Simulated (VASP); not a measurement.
Computed with PW91 GGA, VASP's PBE PAW potentials (set 64) (plane waves; VASP 6.6.1).

VASP input:

**INCAR**
```
ALGO = Normal
EDIFF = 1E-7
ENCUT = 520
GGA = 91
ISIF = 2
ISMEAR = -5
LASPH = .TRUE.
LCHARG = .TRUE.
LMAXMIX = 6
LORBIT = 11
LREAL = .FALSE.
LWAVE = .FALSE.
NEDOS = 601
NELM = 100
PREC = Accurate
SYSTEM = HgS
```

### KPOINTS
```
K-points
0
G
12 12 12
```

POSCAR:
```
HgS
4.2457040
  0.0000000000   0.7071067771   0.7071067771
  0.7071067771   0.0000000000   0.7071067771
  0.7071067771   0.7071067771   0.0000000000
Hg S
1 1
Direct
  0.0000000000   0.0000000000   0.0000000000
  0.2500000000   0.2500000000   0.2500000000
```

POTCAR, in this order: Hg S (PBE.64 set). Program: vasp_std.

Unless said otherwise, spin-orbit coupling is left out, though it shifts the bands of the heavy elements here.

Estimate the energy per atom (σ→0), band gap (on the k-mesh).

```
Quantity                                                    Result
------------------------  ----------------------------------------
energy per atom (σ→0)                               -2307 meV/atom
band gap (on the k-mesh)  none (metal, semimetal or under 0.01 eV)
```

OSZICAR:
```
...
DAV:  10    -0.461398211048E+01   -0.60202E-04   -0.31043E-04  1987   0.182E-01    0.769E-02
DAV:  11    -0.461398571009E+01   -0.35996E-05   -0.13877E-05  2252   0.303E-02    0.767E-02
DAV:  12    -0.461399091284E+01   -0.52028E-05   -0.57696E-06  1982   0.218E-02    0.435E-02
DAV:  13    -0.461400375501E+01   -0.12842E-04   -0.12784E-05  1897   0.296E-02    0.241E-02
DAV:  14    -0.461400357574E+01    0.17927E-06   -0.23507E-07  2148   0.565E-03    0.198E-02
DAV:  15    -0.461400282723E+01    0.74851E-06   -0.19680E-06  1947   0.928E-03    0.519E-03
DAV:  16    -0.461400285872E+01   -0.31494E-07   -0.97201E-08  1284   0.285E-03
   1 F= -.46140029E+01 E0= -.46140029E+01  d E =0.000000E+00
```

The compound is HgS in the zinc blende structure, metacinnabar; cinnabar is the stable form. It was relaxed first, which changed the volume by +8 %.
